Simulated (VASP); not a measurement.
Runs of VASP 6.6.1 on TeWS. The cell holds a slab with vacuum, 3 atoms: a = 3.330 Å, b = 3.330 Å, c = 32.000 Å, α = 90.00°, β = 90.00°, γ = 120.00°. The cell was built by a generator and needn't be a form met in nature.

| cell | k mesh | smearing | gap on the mesh (eV) | largest force (eV/Å) |
| --- | --- | --- | --- | --- |
| P3m1, 102.44 Å³/atom | 6 × 6 × 1 | gaussian 0.1 eV | (a) | (b) |
| P3m1, 123.49 Å³/atom | 6 × 6 × 1 | gaussian 0.1 eV | 0.77 | 1.84 |
| P3m1, 102.41 Å³/atom | 9 × 9 × 1 | gaussian 0.02 eV | 1.43 | 0.01 |
| P3m1, 102.44 Å³/atom | 9 × 9 × 1 | gaussian 0.02 eV | 1.42 | 0.01 |

Alike in all rows: task single point; level PBE+D3(BJ); potentials or basis VASP PAW PBE potentials, release 64 (W_sv, S, Te); no spin polarisation; cutoff (eV) 520.

Q: Fill in the values left out.

A: (a) 1.38; (b) 0.02.

Caveats: spin-orbit coupling is left out, which moves the levels of the heavy elements.

A k mesh can miss the band edges, and the runs leave out spin-orbit coupling on Te, W.

Cost: 4 timed runs behind this (PBE+D3(BJ) single point; inputs of 3 atoms) needed 67 s to 2.2 min of wall time each, on one MPI rank of Intel Xeon Platinum 8488C (Sapphire Rapids). Launch command: `mpirun -np 1 vasp_std > vasp.out`. The hosts were shared, so the times are rough.
